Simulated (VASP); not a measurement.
# VOF₃: constrained molecular dynamics, by held coordinates

VOF₃, molecule in box, 5 atoms in the cell. PBE, constrained or biased molecular dynamics; PAW potentials O, V, F (PBE set).

| Held coordinates | MD steps done | Energy drift (meV/atom/ps) | Spread of the total energy (meV/atom) | Largest error of a constraint | Time (s) |
|---|---|---|---|---|---|
| R 2 5 | 40 | -8.92 | 0.25 | 0.00000490 | 107 |
| R 2 3 | 40 | -18.66 | 0.80 | 0.00000500 | 100 |
| A 5 2 3 | 40 | -11.27 | 0.47 | 0.00000490 | 96 |
| M 2 5 3 | 40 | -1.78 | 0.15 | 0.00000500 | 106 |
| P 2 5 2 3 | 40 | -2.48 | 0.15 | 0.00000490 | 111 |
| W 2 5 2.05 9 14 | 40 | -14.78 | 0.54 | 0.00000490 | 99 |
| cX 2 | 40 | -38.09 | 0.45 | 0.00000490 | 92 |
| X 5 | 40 | -7.71 | 0.25 | 0.00000500 | 95 |
| difference of two bonds | 40 | -3.53 | 0.20 | 0.00000500 | 94 |
| norm of two bonds | 40 | -3.29 | 0.16 | 0.00000470 | 90 |
| coordination number | 40 | -12.17 | 0.43 | 0.00000490 | 88 |
| stop when a bond passes a limit | 26 | 12.92 | 0.23 | – | 60 |

Limits: the run is only 0.04 ps long, so its averages are rough.

## Input of the first row

INCAR:
```
SYSTEM = VOF3
PREC = Normal
EDIFF = 1E-5
LREAL = .FALSE.
ALGO = Normal
NELMIN = 4
ISYM = 0
LWAVE = .FALSE.
LCHARG = .FALSE.
IBRION = 0
ISIF = 2
TEBEG = 400
POTIM = 1.0
RANDOM_SEED = 225952 0 0
ENCUT = 400
ISMEAR = 0
SIGMA = 0.02
MDALGO = 2
SMASS = 0
LBLUEOUT = .TRUE.
NSW = 40
```

KPOINTS:
```
k-points
0
Gamma
  1 1 1
```

ICONST:
```
R 2 5 0
R 2 3 7
A 5 2 3 7
M 2 5 3 7
P 2 5 2 3 7
W 2 5 2.05 9 14 7
cX 2 7
X 5 7
```

POSCAR:
```
VOF3
1.0
    9.0000000000      0.0000000000      0.0000000000
    0.0000000000      8.5000000000      0.0000000000
    0.0000000000      0.0000000000      8.5000000000
O V F
1 1 3
Direct
    0.5735277800      0.3943882400      0.6447411800
    0.5114722200      0.4946588300      0.5087647200
    0.3555055500      0.5899294100      0.5737058900
    0.4688499900      0.3723411800      0.3552588200
    0.6444944500      0.6276588200      0.4536588200
```

Commands:
```
cat potpaw_PBE.64/O/POTCAR potpaw_PBE.64/V/POTCAR potpaw_PBE.64/F/POTCAR > POTCAR
mpirun -np 1 vasp_gam > vasp.out
```

INCAR of the last row against that of the first:
```
- RANDOM_SEED = 225952 0 0
- LBLUEOUT = .TRUE.
- NSW = 40
+ RANDOM_SEED = 120620 0 0
+ NSW = 60
+ VALUE_MAX = 1.78
+ VALUE_MIN = 0.856
```

VASP 6.6.1 took 107 s on 1 core (Intel Xeon Platinum 8488C (Sapphire Rapids)), a shared host.
